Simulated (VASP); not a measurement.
An input for Quantum ESPRESSO's pw.x (written as the equivalent of a VASP run, and not itself run):

```
&CONTROL
  calculation = 'vc-relax'
  pseudo_dir = './pseudo'
  outdir = './out'
  tprnfor = .true.
  tstress = .true.
  nstep = 30
  forc_conv_thr = 0.00039
/
&SYSTEM
  ibrav = 0
  nat = 3
  ntyp = 2
  ecutwfc = 76
  occupations = 'smearing'
  smearing = 'methfessel-paxton'
  degauss = 0.00735
  input_dft = 'vdw-df-ob86'
/
&ELECTRONS
  conv_thr = 7.3e-09
  electron_maxstep = 100
/
&IONS
/
&CELL
  cell_dofree = 'shape'
/
ATOMIC_SPECIES
  Al 26.982 Al.upf
  B 10.810 B.upf
CELL_PARAMETERS angstrom
     1.4875664   -2.5765400    0.0000000
     1.4875664    2.5765400    0.0000000
     0.0000000    0.0000000    3.2561724
ATOMIC_POSITIONS crystal
  Al   0.0000000  0.0000000  0.0000000
  B    0.3333330  0.6666670  0.5000000
  B    0.6666670  0.3333330  0.5000000
K_POINTS automatic
  12 12 9 0 0 0
```

### Question
Translate this input to VASP (INCAR, KPOINTS, POSCAR, choice of POTCAR).

### Answer
Several could match; the one computed here: 
**INCAR**
```
ISIF=4   # ions and shape, fixed volume
LASPH=.True.   # aspherical one-centre terms
EDIFF=1E-7
SIGMA=0.1
PARAM2=1.0
LREAL=.False.
LCHARG=.False.
LUSE_VDW=.True.
ALGO=Normal   # blocked Davidson
PREC=Accurate
SYSTEM=AlB2
IBRION=2
PARAM1=0.1234
NSW=30   # most ionic steps
NELM=100   # most electronic steps
GGA=MK
LWAVE=.False.
ISMEAR=1   # Methfessel-Paxton
AGGAC=0.0
ENCUT=520   # plane-wave cut-off (eV)
EDIFFG=-0.01
```

### POSCAR
```
AlB2
1
    1.4875663525    -2.5765400437     0.0000000000
    1.4875663525     2.5765400437     0.0000000000
    0.0000000000     0.0000000000     3.2561724393
Al B
1 2
Direct
  0.0000000000   0.0000000000   0.0000000000
  0.3333330000   0.6666670000   0.5000000000
  0.6666670000   0.3333330000   0.5000000000
```

KPOINTS:
```
Automatic mesh
0
G
  12 12 9
0 0 0
```

POTCAR, in this order: Al B (PBE.64 set). Program: vasp_std.

Limits of the translation: the potentials are each code's own (VASP's PAW set, PseudoDojo norm-conserving files in pw.x), so ENCUT and ecutwfc are chosen apart and not converted; conv_thr bounds pw.x's estimated SCF error, while EDIFF bounds the energy change between steps; forc_conv_thr acts on force components and is met together with etot_conv_thr.

The compound is AlB2 in the AlB2 type structure. This cell is one point of a volume scan, at 0.97 of the reference volume. Symmetry was kept, so distortions that lower it aren't found.
